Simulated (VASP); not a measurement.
All values below come from revTPSS meta-GGA, VASP's PBE PAW potentials (set 64) (plane waves; VASP 6.6.1).

A VASP calculation is set up with these files.

### POSCAR
```
SnS2
1
    1.8299694532    -3.1696003476     0.0000000000
    1.8299694532     3.1696003476    -0.0000000000
    0.0000000000     0.0000000000     5.9088544516
Sn S
1 2
Direct
  1.0000000000   0.0000000000   1.0000000000
  0.3333330000   0.6666670000   0.2487271825
  0.6666670000   0.3333330000   0.7512728175
```

**INCAR**
```
ALGO  =  Normal
EDIFF  =  1E-6
EDIFFG  =  -0.02
ENCUT  =  520
IBRION  =  2
ISIF  =  3
ISMEAR  =  0
LASPH  =  .TRUE.
LCHARG  =  .FALSE.
LMAXMIX  =  4
LMIXTAU  =  .TRUE.
LREAL  =  .FALSE.
LWAVE  =  .FALSE.
METAGGA  =  RTPSS
NELM  =  100
NSW  =  60
PREC  =  Accurate
SIGMA  =  0.05
SYSTEM  =  SnS2
```

KPOINTS:
```
Automatic mesh
0
Gamma
6 6 4
0 0 0
```

POTCAR, in this order: Sn_d S (PBE.64 set). Program: vasp_std.

The run wrote:

OSZICAR:
```
...
DAV:  10     0.244630700479E+01   -0.38946E-05   -0.13672E-06   831   0.143E-02    0.128E-03
DAV:  11     0.244630723718E+01    0.23239E-06   -0.28975E-07   529   0.657E-03
  10 F= 0.24463072E+01 E0= 0.24463072E+01  d E =-.504331E-02
       N       E                     dE             d eps       ncg     rms          rms(c)
DAV:   1     0.233384300649E+01   -0.11246E+00   -0.96772E+00   948   0.365E+01    0.280E+00
DAV:   2     0.241692230522E+01    0.83079E-01   -0.65251E-01  1017   0.113E+01    0.131E+00
DAV:   3     0.243467180080E+01    0.17749E-01   -0.46589E-02  1051   0.246E+00    0.773E-01
DAV:   4     0.244355208611E+01    0.88803E-02   -0.60973E-02  1035   0.351E+00    0.245E-01
DAV:   5     0.244412457197E+01    0.57249E-03   -0.11713E-02   868   0.143E+00    0.149E-01
DAV:   6     0.244431864192E+01    0.19407E-03   -0.14422E-03   869   0.532E-01    0.513E-02
DAV:   7     0.244413852073E+01   -0.18012E-03   -0.48911E-04   892   0.340E-01    0.325E-02
DAV:   8     0.244411158531E+01   -0.26935E-04   -0.23036E-05   959   0.533E-02    0.219E-02
DAV:   9     0.244410625344E+01   -0.53319E-05   -0.53829E-05   838   0.927E-02    0.573E-03
DAV:  10     0.244409264842E+01   -0.13605E-04   -0.69247E-06  1066   0.325E-02    0.235E-03
DAV:  11     0.244409271566E+01    0.67244E-07   -0.18547E-06   695   0.165E-02
  11 F= 0.24440927E+01 E0= 0.24440927E+01  d E =-.725783E-02
       N       E                     dE             d eps       ncg     rms          rms(c)
DAV:   1     0.244072231526E+01   -0.33703E-02   -0.26649E-01   948   0.585E+00    0.433E-01
DAV:   2     0.244331234643E+01    0.25900E-02   -0.18298E-02  1008   0.189E+00    0.202E-01
DAV:   3     0.244381173274E+01    0.49939E-03   -0.14478E-03   922   0.453E-01    0.111E-01
DAV:   4     0.244400588840E+01    0.19416E-03   -0.15422E-03  1042   0.553E-01    0.407E-02
DAV:   5     0.244403429912E+01    0.28411E-04   -0.30452E-04   868   0.236E-01    0.275E-02
DAV:   6     0.244404970852E+01    0.15409E-04   -0.50760E-05   861   0.104E-01    0.815E-03
DAV:   7     0.244404802027E+01   -0.16883E-05   -0.18534E-05   885   0.672E-02    0.535E-03
DAV:   8     0.244404680183E+01   -0.12184E-05   -0.77933E-07   700   0.102E-02    0.322E-03
DAV:   9     0.244404688291E+01    0.81074E-07   -0.13167E-06   636   0.140E-02
  12 F= 0.24440469E+01 E0= 0.24440469E+01  d E =-.730366E-02
       N       E                     dE             d eps       ncg     rms          rms(c)
DAV:   1     0.243576551730E+01   -0.82813E-02   -0.12353E+00   819   0.839E+00    0.919E-01
DAV:   2     0.244042597911E+01    0.46605E-02   -0.82597E-02   819   0.304E+00    0.420E-01
DAV:   3     0.244245009128E+01    0.20241E-02   -0.56123E-03  1031   0.820E-01    0.263E-01
DAV:   4     0.244373006399E+01    0.12800E-02   -0.52220E-03   938   0.737E-01    0.651E-02
DAV:   5     0.244352926538E+01   -0.20080E-03   -0.15326E-03   883   0.458E-01    0.497E-02
DAV:   6     0.244351362615E+01   -0.15639E-04   -0.32882E-04   888   0.222E-01    0.305E-02
DAV:   7     0.244349454962E+01   -0.19077E-04   -0.57716E-05   964   0.102E-01    0.815E-03
DAV:   8     0.244348896834E+01   -0.55813E-05   -0.62475E-06   975   0.220E-02    0.372E-03
DAV:   9     0.244348827469E+01   -0.69365E-06   -0.51759E-06   833   0.241E-02
  13 F= 0.24434883E+01 E0= 0.24434883E+01  d E =-.558608E-03
       N       E                     dE             d eps       ncg     rms          rms(c)
DAV:   1     0.244345095786E+01   -0.38010E-04   -0.46254E-03   819   0.509E-01    0.545E-02
DAV:   2     0.244347105223E+01    0.20094E-04   -0.30238E-04   820   0.188E-01    0.253E-02
DAV:   3     0.244347786042E+01    0.68082E-05   -0.23026E-05  1029   0.525E-02    0.153E-02
DAV:   4     0.244348169015E+01    0.38297E-05   -0.16831E-05  1012   0.424E-02    0.410E-03
DAV:   5     0.244347961814E+01   -0.20720E-05   -0.44692E-06   860   0.247E-02    0.327E-03
DAV:   6     0.244347971609E+01    0.97952E-07   -0.10776E-06   542   0.129E-02
  14 F= 0.24434797E+01 E0= 0.24434797E+01  d E =-.567167E-03
       N       E                     dE             d eps       ncg     rms          rms(c)
DAV:   1     0.242897121577E+01   -0.14508E-01   -0.77870E-01   924   0.942E+00    0.779E-01
DAV:   2     0.244022699084E+01    0.11256E-01   -0.57009E-02   989   0.318E+00    0.392E-01
DAV:   3     0.244239049816E+01    0.21635E-02   -0.61146E-03   981   0.911E-01    0.219E-01
DAV:   4     0.244314943780E+01    0.75894E-03   -0.49851E-03   986   0.900E-01    0.699E-02
DAV:   5     0.244313001355E+01   -0.19424E-04   -0.12790E-03   867   0.476E-01    0.501E-02
DAV:   6     0.244313321635E+01    0.32028E-05   -0.17150E-04   881   0.179E-01    0.144E-02
DAV:   7     0.244312904140E+01   -0.41750E-05   -0.68457E-05   994   0.126E-01    0.945E-03
DAV:   8     0.244312127645E+01   -0.77650E-05   -0.37067E-06   971   0.227E-02    0.561E-03
DAV:   9     0.244311923239E+01   -0.20441E-05   -0.64126E-06   868   0.182E-02    0.145E-03
DAV:  10     0.244311737134E+01   -0.18610E-05   -0.41092E-07   746   0.845E-03    0.804E-04
DAV:  11     0.244311756626E+01    0.19493E-06   -0.38485E-07   607   0.652E-03
  15 F= 0.24431176E+01 E0= 0.24431176E+01  d E =-.362150E-03
       N       E                     dE             d eps       ncg     rms          rms(c)
DAV:   1     0.244252751364E+01   -0.58986E-03   -0.31530E-02   932   0.188E+00    0.155E-01
DAV:   2     0.244298109451E+01    0.45358E-03   -0.23142E-03   989   0.643E-01    0.782E-02
DAV:   3     0.244307162038E+01    0.90526E-04   -0.25438E-04   973   0.191E-01    0.430E-02
DAV:   4     0.244310122443E+01    0.29604E-04   -0.20521E-04   970   0.183E-01    0.146E-02
DAV:   5     0.244310535831E+01    0.41339E-05   -0.51610E-05   884   0.967E-02    0.106E-02
DAV:   6     0.244310750946E+01    0.21512E-05   -0.69532E-06   880   0.356E-02    0.286E-03
DAV:   7     0.244310882805E+01    0.13186E-05   -0.29079E-06   938   0.258E-02    0.192E-03
DAV:   8     0.244310823021E+01   -0.59784E-06   -0.14524E-07   432   0.491E-03
  16 F= 0.24431082E+01 E0= 0.24431082E+01  d E =-.371486E-03
       N       E                     dE             d eps       ncg     rms          rms(c)
DAV:   1     0.244222576462E+01   -0.88306E-03   -0.23400E-02  1034   0.247E+00    0.185E-01
DAV:   2     0.244291814470E+01    0.69238E-03   -0.19583E-03  1072   0.755E-01    0.739E-02
DAV:   3     0.244301676008E+01    0.98615E-04   -0.31083E-04   963   0.245E-01    0.301E-02
DAV:   4     0.244302574291E+01    0.89828E-05   -0.12304E-04   920   0.148E-01    0.177E-02
DAV:   5     0.244303831246E+01    0.12570E-04   -0.12272E-05   940   0.444E-02    0.760E-03
DAV:   6     0.244304268037E+01    0.43679E-05   -0.47212E-06  1030   0.358E-02    0.298E-03
DAV:   7     0.244304278778E+01    0.10741E-06   -0.46425E-07   455   0.113E-02
  17 F= 0.24430428E+01 E0= 0.24430428E+01  d E =-.654424E-04
       N       E                     dE             d eps       ncg     rms          rms(c)
DAV:   1     0.244303981130E+01   -0.28691E-05   -0.94896E-05  1035   0.156E-01    0.117E-02
DAV:   2     0.244304151312E+01    0.17018E-05   -0.76629E-06   912   0.455E-02    0.467E-03
DAV:   3     0.244304165477E+01    0.14165E-06   -0.11803E-06   440   0.188E-02
  18 F= 0.24430417E+01 E0= 0.24430417E+01  d E =-.665754E-04
       N       E                     dE             d eps       ncg     rms          rms(c)
DAV:   1     0.244299974302E+01   -0.41770E-04   -0.45642E-03   838   0.524E-01    0.476E-02
DAV:   2     0.244300518994E+01    0.54469E-05   -0.35654E-04  1036   0.157E-01    0.230E-02
DAV:   3     0.244300660913E+01    0.14192E-05   -0.15278E-05   960   0.493E-02    0.140E-02
DAV:   4     0.244301021227E+01    0.36031E-05   -0.13301E-05  1019   0.471E-02    0.361E-03
DAV:   5     0.244301111384E+01    0.90158E-06   -0.38870E-06   876   0.258E-02
  19 F= 0.24430111E+01 E0= 0.24430111E+01  d E =-.305409E-04
```

File OUTCAR:
```
------------------------ aborting loop because EDIFF is reached ----------------------------------------
  FORCE on cell =-STRESS in cart. coord.  units (eV):
  Direction    XX          YY          ZZ          XY          YZ          ZX
  --------------------------------------------------------------------------------------
  Total       -0.0125972     -0.0125972      0.0033315      0.0000000      0.0000000      0.0000000
  in kB       -0.2690160     -0.2690160      0.0711446      0.0000000      0.0000000      0.0000000
  external PRESSURE =      -0.1556292 kB  Pullay stress =       0.0000000 kB
  volume of cell :       75.03
      direct lattice vectors                 reciprocal lattice vectors
     1.831747423 -3.172679881  0.000000000     0.272963398 -0.157595477 -0.000000000
     1.831747423  3.172679881 -0.000000000     0.272963398  0.157595477  0.000000000
    -0.000000000 -0.000000000  6.454822359    -0.000000000  0.000000000  0.154922931
 POSITION                                       TOTAL-FORCE (eV/Angst)
 -----------------------------------------------------------------------------------
     -0.00000     -0.00000      6.45482         0.000000     -0.000000     -0.000000
      1.83175      1.05756      1.48211        -0.000000     -0.000000     -0.005554
      1.83175     -1.05756      4.97271        -0.000000      0.000000      0.005554
 -----------------------------------------------------------------------------------
    total drift:                                0.000000      0.000000      0.000000
  FREE ENERGIE OF THE ION-ELECTRON SYSTEM (eV)
  ---------------------------------------------------
  free  energy   TOTEN  =         2.4430111138 eV

  energy  without entropy=        2.4430111138  energy(sigma->0) =        2.44301111

 reached required accuracy - stopping structural energy minimisation
```
(Selected blocks of OUTCAR.)

CONTCAR:
```
SnS2
   1.00000000000000
     1.8317474225525665   -3.1726798813829538    0.0000000000000000
     1.8317474225525665    3.1726798813829538   -0.0000000000000000
    -0.0000000000000000   -0.0000000000000001    6.4548223594276743
  Sn              S
     1     2
Direct
     0.0000000000000000    0.0000000000000000    1.0000000000000000
     0.3333330000000032    0.6666669999999968    0.2296124306325763
     0.6666669999999968    0.3333330000000032    0.7703875693674235
```

Energy and stress use the plane-wave basis of the starting cell. Without a dispersion term in the relaxation, distances and binding between the weakly bound layers, chains or molecules are unreliable, and so is what depends on them.

The compound is SnS2 in the 1T layered structure. This run relaxes it. Symmetry was kept, so distortions that lower it aren't found. The start is the result of an earlier pass.
